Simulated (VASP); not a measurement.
Input:

```
CELL_PARAMETERS angstrom
      1.82738    -3.16512     0.00000
      1.82738     3.16512     0.00000
      0.00000     0.00000     5.71007
ATOMIC_POSITIONS crystal
  Gd 0.33333 0.66667 0.25000
  Gd 0.66667 0.33333 0.75000
```

All values below come from PBE GGA, VASP's PBE PAW potentials (set 64) (plane waves; VASP 6.6.1). Numerical set-up: 480 eV cut-off, 10×10×6 Γ-centred mesh, first-order Methfessel-Paxton smearing of 0.10 eV, potentials Gd_3.

The 4f electrons are frozen in the core of the lanthanide potential, so 4f levels and their magnetism are missing. The runs are not spin-polarised, though real Gd is a ferromagnetic metal at low temperature.

Each row applies one change to this cell, which was relaxed at other settings and keeps the small stress of the first row; at a fixed cut-off the stress holds a Pulay part, so it need not integrate to ΔE exactly. Stress is in GPa, positive when the cell is compressed.

```csv
change,ΔE (meV/atom),σxx,σyy,σzz,"largest shear component, with its sign (GPa)",largest force (eV/Å)
none,0.0,-0.04,-0.04,-0.03,0.00,0.000
biaxial strain of +2.0 % in the xy plane,(withheld),(withheld),(withheld),(withheld),(withheld),(withheld)
atom 1 (Gd) moved by 0.025 Å along z,0.4,-0.04,-0.04,-0.01,0.00,0.063
uniaxial strain of +4.0 % along y,(withheld),(withheld),(withheld),(withheld),(withheld),(withheld)
uniaxial strain of +1.0 % along y,0.9,-0.15,-0.72,-0.29,0.00,0.012
isotropic strain of -1.0 %,3.6,1.15,1.15,1.31,0.00,0.000
atom 1 (Gd) moved by -0.200 Å along y,11.3,-0.88,0.22,0.33,0.00,0.211
atom 1 (Gd) moved by -0.025 Å along x,0.2,-0.04,-0.04,-0.02,-0.07,0.025
```

Q: Fill in the missing entries.

A: 
- uniaxial strain of +4.0 % along y, ΔE (meV/atom): 10.9
- uniaxial strain of +4.0 % along y, σxx: -0.47
- uniaxial strain of +4.0 % along y, σyy: -2.54
- uniaxial strain of +4.0 % along y, σzz: -1.04
- uniaxial strain of +4.0 % along y, largest shear component, with its sign (GPa): 0.00
- uniaxial strain of +4.0 % along y, largest force (eV/Å): 0.052
- biaxial strain of +2.0 % in the xy plane, ΔE (meV/atom): 6.8
- biaxial strain of +2.0 % in the xy plane, σxx: -1.52
- biaxial strain of +2.0 % in the xy plane, σyy: -1.52
- biaxial strain of +2.0 % in the xy plane, σzz: -1.06
- biaxial strain of +2.0 % in the xy plane, largest shear component, with its sign (GPa): 0.00
- biaxial strain of +2.0 % in the xy plane, largest force (eV/Å): 0.000

Failed runs are left out, and for metals the shear rows, which the mesh's noise covers.

The compound is Gd in the hcp structure.
